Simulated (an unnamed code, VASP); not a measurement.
# TePb in two plane-wave programs, part 2 of 2

One calculation is typed for both programs; each brings its own data sets. How far apart do they land? The cell is taken from a series of runs on this material, whose earlier steps may have relaxed, scaled, displaced or heated it; both programs get it as it stands.

VASP 6.6.1 and the unnamed code.

So far. Step 2 (VASP: single point, HSE06): The k-mesh is coarse for exact exchange; levels may shift by about 0.1 eV on a finer one.

## 3. The unnamed code: single point, HSE06

Level of this step: the unnamed code beside VASP: Kohn-Sham DFT, plane waves, HSE06 (unnamed code).

The unnamed code runs on its PAW soft_1 files.

The same cell, functional, mesh and smearing now go to the unnamed code.

File input.yaml:

```yaml
crystal:
  lattice:
    - [0.0, 3.2430929677, 3.2430929677]
    - [3.2430929677, 0.0, 3.2430929677]
    - [3.2430929677, 3.2430929677, 0.0]
  atoms:
    - { symbol: Pb, position: [0.0, 0.0, 0.0] }
    - { symbol: Te, position: [0.5, 0.5, 0.5] }
kpoints:
  mp_grid: { grid: [5, 5, 5] }
scf:
  occupations: { method: fermi_dirac, width: 0.02 }
hamiltonian:
  xc: hse06
  pseudopotentials: { kind: paw, paw: { folder: soft_1 } }
basis:
  ecutwfc: 600
output:
  forces: true
  stress: true
  write_density: true
  write_potential: true
  elf: true
  volumetric_format: npy
```

Run with:

```
dft run input.yaml --threads 8 --pin off --max-ram 18432MiB --backend cpu --events-out ev --progress --plain --runs-dir out
```

Numbers of over 12 decimals in the logs are rounded to 6 here.

Output:

```text
Warning: output.stress: scf.convergence.dr2_threshold = 1e-7 eV (the SCF's general default) is looser than the 2e-10 eV advised for a printed stress (1e-10 eV for each atom of the cell: 2). What an SCF threshold leaves in a stress goes as its square root, and in the free energy as the threshold itself, and one threshold admits the most on a small cell: [figures from the program's tests cut] Set scf.convergence.dr2_threshold to 2e-10 eV or tighter. The threshold is an SCF's pass mark: one that does not reach it within its budget of iterations ends unconverged, or closes short of it on a stop that the run arms, and scf.convergence.dr2_threshold's page says what that costs each kind of run
Warning: output.stress: scf.exx.energy_threshold = 1e-6 eV is looser than the 2e-8 eV advised for a stress under a hybrid functional (1e-8 eV for each atom of the cell: 2). Every SCF of the exchange loop can meet its threshold on dr2 while the loop round them stops early: no threshold on dr2 bounds what that leaves in the stress. Set scf.exx.energy_threshold to 2e-8 eV or tighter. The threshold is the loop's pass mark: a loop that does not reach it within its budget of cycles ends unconverged, and scf.exx.energy_threshold's page has the law
Engine: dft, aarch64-unknown-linux-gnu
Pseudopotentials: kind: paw
Pseudopotential: Pb, paw, valence charge 14, recommended cutoff 420 eV (normal), soft_1/Pb.paw
Pseudopotential: Te, paw, valence charge 16, recommended cutoff 420 eV (normal), soft_1/Te.paw
Functional definition: HSE06
  parameter a = 0.25
  parameter omega = 0.11/bohr
  exchange = pbe_x - a*pbe_x_sr(omega) + a*exact_x_sr(omega)
  correlation = pbe_c
Crystal: 2 atoms, lattice volume = 68.219 Å³
Basis set: ecut = 600 eV, 2229 PW (Γ), exchange–correlation on 80×80×80 points (8 copies of the dense FFT grid, shifted against one another)
Bands: 19, of which v1, the nominal top of the filled ones, is band 15 counted from 1 (14 counted from 0)
Symmetry: 48 space group operations
Space group: Fm-3m (ITA 225), of the structure as read, at distance tolerance 4.1e-5 Å
k-points: 10 of 125
Non-local potential: Pb, projectors of the file, l = 0: 2, l = 1: 2, l = 2: 2, l = 3: 1
Non-local potential: Te, projectors of the file, l = 0: 2, l = 1: 2, l = 2: 2, l = 3: 1
PAW form: soft (Blöchl's): semilocal exchange-correlation on the pseudo side does not see the compensation charge
PAW frozen core: Pb, regenerated for the run's functional, and the local potential with it (the file was generated under x = pbe(κ = 0.804, μ = 0.219515), c = pbe(β = 0.066725))
PAW frozen core: Te, regenerated for the run's functional, and the local potential with it (the file was generated under x = pbe(κ = 0.804, μ = 0.219515), c = pbe(β = 0.066725))
PAW one-centre angular grid: Pb, 590 points (default); XC on 64 Gauss nodes
PAW one-centre angular grid: Te, 590 points (default); XC on 64 Gauss nodes
Initial density: superposition of atomic densities (chi_scale 0.1, normalization cell, long waves kept (reshape's long-wave potential 0.00 eV rms))
Initial wavefunctions: pseudopotential atomic-orbital guess
Functional: x = pbe(κ = 0.804, μ = 0.219515), c = pbe(β = 0.066725), warm-up for x = pbe(κ = 0.804, μ = 0.219515) + 0.25 (exact − pbe) at short range (hse, ω = 0.207870 Å⁻¹), c = pbe(β = 0.066725); HSE06 as pw.x's `hse` composes it (authors' and Libxc's form: `xc: wpbeh`)
SCF iter   1: F=—  HF=-18890.050353 eV  |F-HF|=—  |Δ(HF+E_count)|=         —  Δρ=2.56e-2  dr2=1.26e0  ethr=1.00e-1  ⟨swp⟩=7.0  Hψ=528  notcnv=0
preconditioner: auto → none  [insulator: Δε(μ)=1.479 eV  Ē_g=14.297 eV  σ=0.020 eV  W_gap=1.00  n_scr=14 (ndim 8)  ℏωp=20.1 eV  f_vac=0.000  D(μ)=0.00/eV (n_scr^D=0)]
iter 2 solved again at ethr=3.08e-4 eV; its pass at ethr=4.19e-3 eV (dr2=9.25e-2 eV) is discarded
SCF iter   2: F=—  HF=-18889.724528 eV  |F-HF|=—  |Δ(HF+E_count)|=   3.26e-1  Δρ=8.99e-3  dr2=9.22e-2  ethr=3.08e-4  ⟨swp⟩=2.7  Hψ=924  notcnv=0  defer=2
SCF iter   3: F=—  HF=-18889.690634 eV  |F-HF|=—  |Δ(HF+E_count)|=   3.39e-2  Δρ=3.55e-3  dr2=6.69e-3  ethr=3.07e-4  ⟨swp⟩=4.2  Hψ=483  notcnv=0  defer=1
SCF iter   4: F=-18889.691636 eV  HF=-18889.691665 eV  |F-HF|=2.91e-5  |Δ(HF+E_count)|=   1.03e-3  Δρ=5.79e-4  dr2=1.40e-4  ethr=2.23e-5  ⟨swp⟩=3.6  Hψ=518  notcnv=0  defer=1
SCF 1 stopped early in 4 iterations: F = -18889.691636 eV  dr2 = 1.40e-4
  greatest PAW one-centre occupation: 0.998 electrons in one spin orbital (limit 2), on the Te atom at site 1 (counted from 0), in its partial waves of l = 2
Initial density: handed on by an earlier stage of this run
Initial wavefunctions: those handed on with the density
Functional: x = pbe(κ = 0.804, μ = 0.219515) + 0.25 (exact − pbe) at short range (hse, ω = 0.207870 Å⁻¹), c = pbe(β = 0.066725); HSE06 as pw.x's `hse` composes it (authors' and Libxc's form: `xc: wpbeh`)
Exchange kernel: α = 0.2500, screened, ω = 0.2079 Å⁻¹, Wigner–Seitz truncation, v(0) = 1046.3670 eV·Å³, q-mesh 5×5×5, nearest image of the exchange supercell L = 22.93 Å, pair-density grid 20×20×20, without the augmentation charges, whose exchange is taken in its separable form by FFT convolution over the k-point mesh (sized by the pseudopotential files, 30×30×30 at the most), smooth part of the exact exchange by density-matrix convolution
Frozen-core exchange: fock
SCF iter   1: F=—  HF=-18897.673358 eV  |F-HF|=—  |Δ(HF+E_count)|=         —  Δρ=4.87e-3  dr2=1.39e-2  ethr=4.68e-6  ⟨swp⟩=6.1  Hψ=871  notcnv=0
preconditioner: auto → none  [insulator: Δε(μ)=1.604 eV  Ē_g=16.455 eV  σ=0.020 eV  W_gap=1.00  n_scr=14 (ndim 8)  ℏωp=20.1 eV  f_vac=0.014  D(μ)=0.00/eV (n_scr^D=0)]
SCF iter   2: F=—  HF=-18897.669020 eV  |F-HF|=—  |Δ(HF+E_count)|=   4.34e-3  Δρ=1.15e-3  dr2=1.27e-3  ethr=4.68e-6  ⟨swp⟩=4.0  Hψ=547  notcnv=0
SCF iter   3: F=—  HF=-18897.674559 eV  |F-HF|=—  |Δ(HF+E_count)|=   5.54e-3  Δρ=9.34e-4  dr2=4.82e-4  ethr=1.74e-6  ⟨swp⟩=4.0  Hψ=569  notcnv=0
SCF iter   4: F=—  HF=-18897.674430 eV  |F-HF|=—  |Δ(HF+E_count)|=   1.29e-4  Δρ=1.51e-4  dr2=2.82e-5  ethr=1.49e-6  ⟨swp⟩=3.0  Hψ=391  notcnv=0
SCF iter   5: F=—  HF=-18897.674524 eV  |F-HF|=—  |Δ(HF+E_count)|=   9.38e-5  Δρ=8.28e-5  dr2=6.86e-6  ethr=3.65e-8  ⟨swp⟩=4.0  Hψ=481  notcnv=0
SCF iter   6: F=-18897.674522 eV  HF=-18897.674522 eV  |F-HF|=4.07e-8  |Δ(HF+E_count)|=   1.54e-6  Δρ=1.60e-5  dr2=1.45e-6  ethr=1.84e-8  ⟨swp⟩=2.9  Hψ=376  notcnv=0
SCF 2 stopped early in 6 iterations: F = -18897.674522 eV  dr2 = 1.45e-6
hybrid outer 1: dexx = +6.158e-3 eV, tail = 1.79e-5 eV
Exchange kernel: α = 0.2500, screened, ω = 0.2079 Å⁻¹, Wigner–Seitz truncation, v(0) = 1046.3670 eV·Å³, q-mesh 5×5×5, nearest image of the exchange supercell L = 22.93 Å, pair-density grid 20×20×20, without the augmentation charges, whose exchange is taken in its separable form by FFT convolution over the k-point mesh (sized by the pseudopotential files, 30×30×30 at the most), smooth part of the exact exchange by density-matrix convolution
Frozen-core exchange: fock
SCF iter   1: F=—  HF=-18897.674237 eV  |F-HF|=—  |Δ(HF+E_count)|=         —  Δρ=3.49e-5  dr2=6.93e-7  ethr=2.98e-7  ⟨swp⟩=4.6  Hψ=447  notcnv=0
preconditioner: auto → none  [insulator: Δε(μ)=1.615 eV  Ē_g=16.448 eV  σ=0.020 eV  W_gap=1.00  n_scr=14 (ndim 8)  ℏωp=20.1 eV  f_vac=0.015  D(μ)=0.00/eV (n_scr^D=0)]
SCF iter   2: F=—  HF=-18897.674238 eV  |F-HF|=—  |Δ(HF+E_count)|=   2.63e-7  Δρ=1.25e-5  dr2=1.09e-7  ethr=2.15e-9  ⟨swp⟩=4.6  Hψ=528  notcnv=0
SCF iter   3: F=—  HF=-18897.674238 eV  |F-HF|=—  |Δ(HF+E_count)|=   2.74e-7  Δρ=1.06e-5  dr2=9.74e-8  ethr=2.08e-10  ⟨swp⟩=4.5  Hψ=605  notcnv=0
SCF iter   4: F=—  HF=-18897.674238 eV  |F-HF|=—  |Δ(HF+E_count)|=   3.98e-8  Δρ=4.16e-6  dr2=1.63e-8  ethr=2.08e-10  ⟨swp⟩=4.0  Hψ=462  notcnv=0
SCF iter   5: F=-18897.674238 eV  HF=-18897.674238 eV  |F-HF|=1.20e-10  |Δ(HF+E_count)|=   6.07e-9  Δρ=4.00e-7  dr2=9.90e-10  ethr=3.61e-11  ⟨swp⟩=3.1  Hψ=475  notcnv=0
SCF 3 converged in 5 iterations: F = -18897.674238 eV  dr2 = 9.90e-10
  Residual-converged pass: ⟨swp⟩=3.2  Hψ=387  notcnv=0  max |occ|·‖R‖ = 2.3e-6 eV (tolerance 2.4e-6 eV)  dr2=9.87e-10  dr2_onsite=4.42e-11  max |Δocc| = 0.0e0
hybrid outer 2: dexx = +2.232e-7 eV, tail = 7.21e-9 eV, Δε = 2.94e-3 eV (about 8.21e-5 eV left of the loop's levels)
hybrid SCF converged: 2 outer / 11 inner (+4 warm-up), last move |dexx| = 2.23e-7 eV, tail = 7.21e-9 eV
Stability not checked: this state was not tested for a lower state beside it, because the functional holds exact exchange (a hybrid, or Hartree-Fock), whose exchange loop this test does not read (fock_operator; see scf.lower_state_search)
Free energy (F): -18897.674238 eV
Frozen-core exchange: fock
Harris-Foulkes:  -18897.674238 eV  (|F-HF|=1.20e-10)
Internal energy: -18897.674238 eV  (E = F + TS)
E sigma→0 (E₀):  -18897.674238 eV
Fermi energy:    8.985606 eV
--- Per-component energies (eV) ---
  E_band       = -374.558894
  E_kinetic    = 463.331689
  E_local      = -2731.149797  (includes V_loc(G=0)·N_el)
  E_nonlocal   = 370.239434
  E_hartree    = 1243.373229
  E_xc         = -262.876473
  E_vxc        = -192.204670  (∫ρ·V_xc dr)
  E_exx        = -76.485934  (= α·E_x^exact, valence–valence)
  E_paw        = -15061.975355  (= ΣΔE_a)
  E_vpaw       = -618.549182  (= ΣTr[D̂ρ^β])
  E_aug_tail   = 0.000000  (compensation charges beyond the density's cutoff)
  E_ewald      = -2842.281092
  E_core_change = 0.150060  (= ΣΔE_core)
  E_smearing   = -0.000000  (= −TS)
  E_closure    = -0.000001  (closes the sum)
  Σ components = -18897.674238   (vs F -18897.674238, Δ=0.00e0)
--- Forces (eV/Å), atoms counted from 1 ---
  atom   1  Pb    -0.00000000     0.00000000    -0.00000000
  atom   2  Te     0.00000000    -0.00000000    -0.00000000
  max |Σ_I F_I| component: 1.28e-30 eV/Å
--- Stress (GPa, compression-positive) ---
        0.659774      -0.000000       0.000000
        0.000000       0.659774      -0.000000
        0.000000       0.000000       0.659774
  P = ⅓ Tr σ = 0.6598 GPa (6.598 kbar)
--- Band table (eV; the first three rows and the last of 10) ---
  k-point 0: bands = [... 11 lower, 2.4131, 6.8063, 6.8063, 6.8063, 13.0735, 13.0735]
  k-point 1: bands = [... 11 lower, 1.2516, 6.9176, 6.9176, 7.4329, 11.4298, 11.7182]
  k-point 2: bands = [... 11 lower, -0.5951, 7.2030, 7.2030, 8.1753, 9.7906, 10.2408]
  k-point 9: bands = [... 11 lower, -0.2945, 4.5725, 4.5978, 7.5523, 10.7145, 13.6216]
  guard bands above this table: 2 of the run's 19 bands. The solve was not asked for them (output.publish_guard_bands: true or output.eigenvalues: true publishes all)
```

Together with a second run for the bands (not shown), it took 4.4 min on 8 threads of Arm Neoverse V1, shared host.

In the SCF lines HF is the Harris–Foulkes energy and dr2 the Hartree energy of the density residual, in eV; the loop may stop once dr2 is under the threshold and the program's other checks hold. Hψ counts applications of the Hamiltonian.

The run ends at a pressure of 0.66 GPa.

## 4. Comparison

Known differences besides the potentials themselves: exact exchange at q = 0 is treated differently, which shows on coarse meshes; VASP keeps PBE cores, the unnamed code makes them for the functional; the data sets hold 30 valence electrons in the unnamed code (on its PAW soft_1 files) and 20 in VASP; the cutoff is 600 eV in the unnamed code and 400 eV in VASP; VASP takes a coarser grid for exact exchange (PRECFOCK = Fast). Total energies have different zeros and are not compared.

Both answers:

```tsv
quantity	unnamed code	VASP	difference
pressure (GPa)	0.66	0.46	+0.20
gap on the k mesh (eV)	1.615	1.585	+0.030
```

A gap on the mesh is an upper bound, since the band edges may lie between its points; neither run holds spin-orbit coupling, which can move the band edges of a compound of Pb.

## 5. Summary of results

| Property | Result |
| --- | --- |
| difference in gap on the k mesh (single point, HSE06) | 0.030 eV |

What this shows: The difference in gap on the k mesh is 0.030 eV (single point, HSE06), within the 0.08 eV picked in this series as the mark of a large difference. The data sets hold unlike numbers of valence electrons (30 in the unnamed code and 20 in VASP), so part of the differences may come from the potentials. Such differences can come from data sets, numerical settings and the points named under the comparisons, not from the functional's error against experiment.

[Lines on the potential files, build, host, timing and source positions are cut from VASP's logs without a mark.]

[Logs are printed without paths, hosts, clocks, repeated set-up lines and the standing remarks that a program may print on its own settings, such as how far it seeks lower states.]

[Hosts, paths, dates, database ids (printed as entryN), source tags and the programs' standing remarks are cut or masked in the printed files.]

[VASP runs that did not converge can be left out without a line of their own.]
